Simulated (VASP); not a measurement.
Level of theory: PBE GGA, VASP's PBE PAW potentials (set 64) (plane waves; VASP 6.6.1).

VASP ran on this input.

**POSCAR**
```
W37 less a layer
1.0
  9.5173488694   0.0000000000   0.0000000000
  4.7586744347   6.7297816377   0.0000000000
  0.0000000000   0.0000000000  20.7849381958
W
28
Cart
  0.0000000000   0.0000000000   9.2708306931
  3.1724464507   0.0000000000   9.2708306931
  6.3449024187   0.0000000000   9.2708306931
  1.5862232253   2.2432583026   9.2708306931
  4.7586696760   2.2432583026   9.2708306931
  7.9311256441   2.2432583026   9.2708306931
  3.1724512094   4.4865233351   9.2708306931
  6.3448976600   4.4865233351   9.2708306931
  9.5173536281   4.4865233351   9.2708306931
 -0.0000047587   2.2432583026  11.5141075027
  3.1724512094   2.2432583026  11.5141075027
  6.3448976600   2.2432583026  11.5141075027
  1.5862232253   4.4865233351  11.5141075027
  4.7586791934   4.4865233351  11.5141075027
  7.9311256441   4.4865233351  11.5141075027
  3.1724464507   6.7297816377  11.5141075027
  6.3449024187   6.7297816377  11.5141075027
  9.5173488694   6.7297816377  11.5141075027
  0.0000000000   0.0000000000  13.7573635274
  3.1724464507   0.0000000000  13.7573635274
  6.3449024187   0.0000000000  13.7573635274
  1.5862232253   2.2432583026  13.7573635274
  4.7586696760   2.2432583026  13.7573635274
  7.9311256441   2.2432583026  13.7573635274
  3.1724512094   4.4865233351  13.7573635274
  6.3448976600   4.4865233351  13.7573635274
  9.5173536281   4.4865233351  13.7573635274
  7.9311208854   5.0473362283  15.7740845106
```

**KPOINTS**
```
Automatic mesh
0
Monkhorst-Pack
2 2 1
0 0 0
```

INCAR:
```
# general
SYSTEM =W37 less a layer
PREC   =Normal
ENCUT  =400   # plane-wave cut-off (eV)
LREAL  =Auto
LASPH  =.True.
ISYM   =0

# electronic loop
EDIFF  =1E-5   # SCF stop (eV)
NELM   =100   # most electronic steps
NELMIN =4
ALGO   =Fast   # Davidson, then RMM-DIIS
LMAXMIX=6   # l cut-off of mixed one-centre charges

# smearing
ISMEAR =1   # Methfessel-Paxton
SIGMA  =0.1

# functional
GGA    =PE   # PBE

# ions
IBRION =2
NSW    =60   # most ionic steps
ISIF   =2
EDIFFG =-0.03   # ionic stop

# output
LWAVE  =.False.
LCHARG =.False.
```

POTCAR, in this order: W (PBE.64 set). Program: vasp_std.

What VASP printed:

**OUTCAR**
```
 ion  position               nearest neighbor table
   1  0.000  0.000  0.446-   4 2.75   6 2.75   7 2.75   8 2.75  16 2.75  17 2.75   2 3.17   3 3.17
                            10 3.17  14 3.17
   2  0.333  0.000  0.446-   4 2.75   5 2.75   8 2.75   9 2.75  17 2.75  18 2.75   1 3.17   3 3.17
                            11 3.17  15 3.17
   3  0.667  0.000  0.446-   6 2.75   7 2.75   9 2.75   5 2.75  16 2.75  18 2.75   1 3.17   2 3.17
                            12 3.17  13 3.17
   4  0.000  0.333  0.446-   1 2.75   2 2.75   9 2.75   7 2.75  10 2.75  11 2.75   5 3.17   6 3.17
                            17 3.17  13 3.17
   5  0.333  0.333  0.446-   2 2.75   7 2.75   3 2.75   8 2.75  11 2.75  12 2.75   4 3.17   6 3.17
                            18 3.17  14 3.17
   6  0.667  0.333  0.446-   1 2.75   3 2.75   8 2.75   9 2.75  10 2.75  12 2.75   4 3.17   5 3.17
                            16 3.17  15 3.17
   7  0.000  0.667  0.446-   1 2.75   3 2.75   5 2.75   4 2.75  13 2.75  14 2.75   8 3.17   9 3.17
                            16 3.17  11 3.17
   8  0.333  0.667  0.446-   1 2.75   2 2.75   5 2.75   6 2.75  14 2.75  15 2.75   7 3.17   9 3.17
                            17 3.17  12 3.17
   9  0.667  0.667  0.446-   3 2.75   4 2.75   2 2.75   6 2.75  13 2.75  15 2.75   7 3.17   8 3.17
                            18 3.17  10 3.17
  10  0.833  0.333  0.554-  24 2.75  16 2.75  22 2.75  15 2.75  17 2.75  13 2.75   6 2.75   4 2.75
                            19 3.17  12 3.17  27 3.17  11 3.17   1 3.17   9 3.17
  11  0.167  0.333  0.554-  23 2.75  18 2.75  17 2.75  22 2.75  13 2.75  14 2.75   5 2.75   4 2.75
                            20 3.17  12 3.17  25 3.17  10 3.17   2 3.17   7 3.17
  12  0.500  0.333  0.554-  16 2.75  18 2.75  23 2.75  24 2.75  14 2.75  15 2.75   5 2.75   6 2.75
                            21 3.17  11 3.17  10 3.17  26 3.17   3 3.17   8 3.17
...
```

**OSZICAR**
```
...
DAV:   1    -0.336601220194E+03   -0.29492E-03   -0.94626E-01   816   0.241E+00    0.179E-01
RMM:   2    -0.336601933286E+03   -0.71309E-03   -0.11386E-02   874   0.296E-01    0.172E-01
RMM:   3    -0.336602588951E+03   -0.65567E-03   -0.76922E-03  1167   0.125E-01    0.121E-01
RMM:   4    -0.336603091220E+03   -0.50227E-03   -0.26869E-03  1000   0.809E-02    0.106E-01
RMM:   5    -0.336602612707E+03    0.47851E-03   -0.85031E-04   885   0.605E-02    0.327E-02
RMM:   6    -0.336602636904E+03   -0.24198E-04   -0.42809E-04  1045   0.338E-02    0.196E-02
RMM:   7    -0.336602641119E+03   -0.42147E-05   -0.71459E-05   667   0.152E-02
  14 F= -.33660264E+03 E0= -.33659680E+03  d E =-.206967E-01
       N       E                     dE             d eps       ncg     rms          rms(c)
DAV:   1    -0.336608659125E+03   -0.60222E-02   -0.39577E+00   800   0.502E+00    0.370E-01
RMM:   2    -0.336611179592E+03   -0.25205E-02   -0.41576E-02   860   0.584E-01    0.320E-01
RMM:   3    -0.336613427783E+03   -0.22482E-02   -0.27528E-02  1144   0.250E-01    0.214E-01
RMM:   4    -0.336614685943E+03   -0.12582E-02   -0.10081E-02  1026   0.161E-01    0.186E-01
RMM:   5    -0.336613293473E+03    0.13925E-02   -0.29544E-03   911   0.113E-01    0.715E-02
RMM:   6    -0.336613245178E+03    0.48295E-04   -0.12629E-03  1050   0.686E-02    0.332E-02
RMM:   7    -0.336613287703E+03   -0.42525E-04   -0.44324E-04  1099   0.292E-02    0.199E-02
RMM:   8    -0.336613288996E+03   -0.12929E-05   -0.57625E-05   627   0.152E-02
  15 F= -.33661329E+03 E0= -.33660744E+03  d E =-.106479E-01
       N       E                     dE             d eps       ncg     rms          rms(c)
DAV:   1    -0.336614126133E+03   -0.83843E-03   -0.15997E+00   800   0.319E+00    0.239E-01
RMM:   2    -0.336615108344E+03   -0.98221E-03   -0.16483E-02   856   0.370E-01    0.200E-01
RMM:   3    -0.336616032180E+03   -0.92384E-03   -0.11238E-02  1141   0.159E-01    0.131E-01
RMM:   4    -0.336616584664E+03   -0.55248E-03   -0.41983E-03  1029   0.104E-01    0.117E-01
RMM:   5    -0.336615985964E+03    0.59870E-03   -0.11579E-03   891   0.718E-02    0.407E-02
RMM:   6    -0.336615989439E+03   -0.34750E-05   -0.55855E-04  1069   0.426E-02    0.205E-02
RMM:   7    -0.336616002583E+03   -0.13144E-04   -0.13448E-04   804   0.175E-02    0.123E-02
RMM:   8    -0.336616004645E+03   -0.20623E-05   -0.19090E-05   467   0.102E-02
  16 F= -.33661600E+03 E0= -.33661015E+03  d E =-.133635E-01
       N       E                     dE             d eps       ncg     rms          rms(c)
DAV:   1    -0.336616019617E+03   -0.17034E-04   -0.15336E-01   896   0.987E-01    0.757E-02
RMM:   2    -0.336616117150E+03   -0.97533E-04   -0.16022E-03   861   0.115E-01    0.600E-02
RMM:   3    -0.336616216792E+03   -0.99642E-04   -0.11428E-03  1137   0.502E-02    0.401E-02
RMM:   4    -0.336616255167E+03   -0.38375E-04   -0.39481E-04   997   0.317E-02    0.346E-02
RMM:   5    -0.336616211792E+03    0.43375E-04   -0.10461E-04   801   0.217E-02    0.108E-02
RMM:   6    -0.336616212658E+03   -0.86556E-06   -0.31457E-05   519   0.123E-02
  17 F= -.33661621E+03 E0= -.33661036E+03  d E =-.135715E-01
       N       E                     dE             d eps       ncg     rms          rms(c)
DAV:   1    -0.336618258358E+03   -0.20466E-02   -0.35267E+00   800   0.484E+00    0.307E-01
RMM:   2    -0.336619505012E+03   -0.12467E-02   -0.29115E-02   822   0.551E-01    0.307E-01
RMM:   3    -0.336621079906E+03   -0.15749E-02   -0.20036E-02  1125   0.225E-01    0.221E-01
RMM:   4    -0.336621819237E+03   -0.73933E-03   -0.69449E-03   946   0.153E-01    0.147E-01
RMM:   5    -0.336621121414E+03    0.69782E-03   -0.30010E-03  1008   0.108E-01    0.736E-02
RMM:   6    -0.336620971218E+03    0.15020E-03   -0.85428E-04   980   0.624E-02    0.430E-02
RMM:   7    -0.336620997999E+03   -0.26781E-04   -0.36313E-04  1099   0.295E-02    0.252E-02
RMM:   8    -0.336620996566E+03    0.14332E-05   -0.57678E-05   633   0.155E-02
  18 F= -.33662100E+03 E0= -.33661529E+03  d E =-.478391E-02
       N       E                     dE             d eps       ncg     rms          rms(c)
DAV:   1    -0.336621027559E+03   -0.29560E-04   -0.18312E-02   960   0.347E-01    0.244E-02
RMM:   2    -0.336621036752E+03   -0.91924E-05   -0.21088E-04   849   0.432E-02    0.271E-02
RMM:   3    -0.336621045350E+03   -0.85981E-05   -0.11178E-04   770   0.184E-02    0.189E-02
RMM:   4    -0.336621052971E+03   -0.76207E-05   -0.40941E-05   551   0.129E-02
  19 F= -.33662105E+03 E0= -.33661534E+03  d E =-.484031E-02
       N       E                     dE             d eps       ncg     rms          rms(c)
DAV:   1    -0.336622254941E+03   -0.12096E-02   -0.94112E-01   800   0.252E+00    0.180E-01
RMM:   2    -0.336622745013E+03   -0.49007E-03   -0.84509E-03   836   0.289E-01    0.183E-01
RMM:   3    -0.336622998586E+03   -0.25357E-03   -0.49903E-03  1118   0.121E-01    0.141E-01
RMM:   4    -0.336623015783E+03   -0.17197E-04   -0.15598E-03   995   0.706E-02    0.996E-02
RMM:   5    -0.336622874790E+03    0.14099E-03   -0.56271E-04   911   0.531E-02    0.309E-02
RMM:   6    -0.336622875089E+03   -0.29922E-06   -0.23801E-04   996   0.298E-02    0.183E-02
RMM:   7    -0.336622877844E+03   -0.27547E-05   -0.51978E-05   587   0.134E-02
  20 F= -.33662288E+03 E0= -.33661723E+03  d E =-.182487E-02
       N       E                     dE             d eps       ncg     rms          rms(c)
DAV:   1    -0.336622883637E+03   -0.85482E-05   -0.71525E-04   960   0.676E-02    0.858E-03
RMM:   2    -0.336622885410E+03   -0.17729E-05   -0.20137E-05   470   0.123E-02    0.971E-03
RMM:   3    -0.336622886134E+03   -0.72450E-06   -0.74484E-06   454   0.708E-03    0.502E-03
RMM:   4    -0.336622886984E+03   -0.85006E-06   -0.44817E-06   448   0.488E-03
  21 F= -.33662289E+03 E0= -.33661724E+03  d E =-.183401E-02
       N       E                     dE             d eps       ncg     rms          rms(c)
DAV:   1    -0.336623451423E+03   -0.56529E-03   -0.41135E-01   800   0.167E+00    0.123E-01
RMM:   2    -0.336623564183E+03   -0.11276E-03   -0.33468E-03   827   0.186E-01    0.120E-01
RMM:   3    -0.336623683547E+03   -0.11936E-03   -0.18080E-03  1113   0.741E-02    0.831E-02
RMM:   4    -0.336623822561E+03   -0.13901E-03   -0.11466E-03   992   0.615E-02    0.586E-02
RMM:   5    -0.336623683755E+03    0.13881E-03   -0.30366E-04   926   0.379E-02    0.307E-02
RMM:   6    -0.336623650034E+03    0.33721E-04   -0.12982E-04   809   0.231E-02    0.152E-02
RMM:   7    -0.336623650850E+03   -0.81549E-06   -0.44361E-05   553   0.123E-02
  22 F= -.33662365E+03 E0= -.33661801E+03  d E =-.763865E-03
       N       E                     dE             d eps       ncg     rms          rms(c)
DAV:   1    -0.336623653457E+03   -0.34227E-05   -0.45739E-05   760   0.145E-02    0.549E-03
RMM:   2    -0.336623654023E+03   -0.56599E-06   -0.11866E-05   456   0.924E-03    0.471E-03
RMM:   3    -0.336623654308E+03   -0.28493E-06   -0.36245E-06   450   0.577E-03    0.232E-03
RMM:   4    -0.336623654767E+03   -0.45882E-06   -0.14451E-06   380   0.356E-03
  23 F= -.33662365E+03 E0= -.33661802E+03  d E =-.767782E-03
       N       E                     dE             d eps       ncg     rms          rms(c)
DAV:   1    -0.336623967674E+03   -0.31337E-03   -0.18216E-01   808   0.112E+00    0.678E-02
RMM:   2    -0.336624012853E+03   -0.45179E-04   -0.13343E-03   818   0.123E-01    0.641E-02
RMM:   3    -0.336624063826E+03   -0.50973E-04   -0.77205E-04  1114   0.491E-02    0.461E-02
RMM:   4    -0.336624096223E+03   -0.32397E-04   -0.30667E-04   986   0.297E-02    0.391E-02
RMM:   5    -0.336624044475E+03    0.51748E-04   -0.10938E-04   838   0.244E-02    0.115E-02
RMM:   6    -0.336624043402E+03    0.10734E-05   -0.32892E-05   527   0.139E-02
  24 F= -.33662404E+03 E0= -.33661832E+03  d E =-.388635E-03
```

**OUTCAR**
```
------------------------ aborting loop because EDIFF is reached ----------------------------------------
  FORCE on cell =-STRESS in cart. coord.  units (eV):
  Direction    XX          YY          ZZ          XY          YZ          ZX
  --------------------------------------------------------------------------------------
  Total      -35.0546128    -27.5060001     -0.4161304      0.0165441     -0.2637692      0.0271292
  in kB      -42.1881088    -33.1033788     -0.5008115      0.0199107     -0.3174453      0.0326499
  external PRESSURE =     -25.2640997 kB  Pullay stress =       0.0000000 kB
  volume of cell :     1331.27
      direct lattice vectors                 reciprocal lattice vectors
     9.517348869  0.000000000  0.000000000     0.105071277 -0.074296616  0.000000000
     4.758674435  6.729781638  0.000000000     0.000000000  0.148593231  0.000000000
     0.000000000  0.000000000 20.784938196     0.000000000  0.000000000  0.048111762
 POSITION                                       TOTAL-FORCE (eV/Angst)
 -----------------------------------------------------------------------------------
      9.52041      0.02625      9.34858        -0.009455      0.011450      0.005155
      3.17258      0.01224      9.34329        -0.003202      0.011859      0.013622
      6.34231      0.02621      9.34826         0.010254      0.013222      0.005179
     11.10166      2.25043      9.34898         0.001869      0.006669      0.004005
      4.76152      2.25081      9.34891        -0.003696      0.007256      0.005664
      7.93148      2.26426      9.34387        -0.001545      0.002724      0.009642
     12.68991      4.50384      9.37141        -0.001170      0.004905      0.011485
      6.34875      4.50447      9.35140         0.001241      0.003139     -0.002257
      9.51386      4.50425      9.35162         0.001433      0.003452     -0.003706
      9.52662      2.26286     11.51701         0.004313      0.000090     -0.002209
      3.17257      2.24465     11.53073         0.003573     -0.003930     -0.001034
      6.33665      2.26294     11.51677        -0.006664     -0.000271      0.000563
     11.13454      4.50582     11.49588         0.007782     -0.002967     -0.002224
      4.72683      4.50581     11.49639        -0.004664     -0.003773     -0.000305
      7.93103      4.50625     11.47613         0.002735     -0.009842     -0.009252
      7.93097      0.03824     11.53135         0.000780      0.000978     -0.001206
      1.57736      0.01940     11.51793        -0.004646      0.002011     -0.003931
      4.76765      0.01984     11.51760         0.007476     -0.000638     -0.002030
      9.50455      0.07549     13.69660        -0.002976     -0.009447      0.004759
      7.93143      6.68918     13.79601        -0.000959     -0.012335     -0.004896
      6.35746      0.07580     13.69659        -0.001633     -0.010122      0.000924
      1.59859      2.21271     13.69777        -0.002978     -0.002811     -0.005844
      4.74579      2.21275     13.69822         0.004288     -0.004432     -0.005647
      7.93071      2.32978     13.79576         0.000087      0.005523     -0.007083
     12.68894      4.50808     13.63837        -0.000977     -0.001066     -0.005132
      6.31185      4.50835     13.68709         0.002392     -0.001892      0.004860
      9.54990      4.50834     13.68723        -0.001810     -0.003192      0.001387
      7.93083      4.51611     15.50504        -0.001851     -0.006562     -0.010489
 -----------------------------------------------------------------------------------
    total drift:                                0.015862     -0.014674      0.027325
  FREE ENERGIE OF THE ION-ELECTRON SYSTEM (eV)
  ---------------------------------------------------
  free  energy   TOTEN  =      -336.6240434019 eV

  energy  without entropy=     -336.6068824962  energy(sigma->0) =     -336.61832310

 reached required accuracy - stopping structural energy minimisation
```
(Selected blocks of OUTCAR.)

### CONTCAR
```
W37 less a layer
   1.00000000000000
     9.5173488693999992    0.0000000000000000    0.0000000000000000
     4.7586744346999996    6.7297816377000004    0.0000000000000000
     0.0000000000000000    0.0000000000000000   20.7849381957999988
  W
    28
Direct
     0.9983717038637392    0.0039000079070539    0.4497768896901022
     0.3324378928820411    0.0018184271615292    0.4495219560789140
     0.6644473646329869    0.0038949892335324    0.4497612506861512
     0.9992664809690543    0.3343981031188803    0.4497958904021385
     0.3330710878092409    0.3344557835865904    0.4497925246075141
     0.6651438680571421    0.3364544172795004    0.4495500477881298
     0.9987246661657728    0.6692402813951152    0.4508749349883068
     0.3324048126291027    0.6693339205324551    0.4499125524137637
     0.6649826119605314    0.6693015658202532    0.4499229353387721
     0.8328507258977286    0.3362461410914869    0.5541034297134233
     0.1665764101724594    0.3335397464674567    0.5547635441441010
     0.4976713337370249    0.3362569838667120    0.5540921821247928
     0.8351533318841370    0.6695350550243425    0.5530868244707197
     0.1618872046239613    0.6695328167888678    0.5531118050279841
     0.4985241226975159    0.6695982806792830    0.5521369176001859
     0.8304765514382587    0.0056818833497030    0.5547934678212425
     0.1642935821786898    0.0028823743890042    0.5541478651350000
     0.4994688248385616    0.0029483303785275    0.5541320175356333
     0.9930468956443269    0.0112173254160009    0.6589677259472438
     0.3363823969261142    0.9939664175549350    0.6637505378363702
     0.6623551387756312    0.0112631347591032    0.6589670341217534
     0.0035696199262274    0.3287934960106137    0.6590239648743493
     0.3342471277495170    0.3287990668061956    0.6590455763010867
     0.6601950358083130    0.3461891136208428    0.6637385149237243
     0.9983079348850741    0.6698695486690680    0.6561657991163328
     0.3282391127503324    0.6699108916984914    0.6585099933286527
     0.6684663608004253    0.6699086849281555    0.6585169161941393
     0.4977708002960931    0.6710632124663001    0.7459749017894454
```

The cell holds a wide vacuum, so values per volume refer to the whole cell.

The cell is a thin slab with vacuum, built from W (bcc): a W adatom on the close-packed face, relaxed into a hollow site as an endpoint of a hop between such sites.
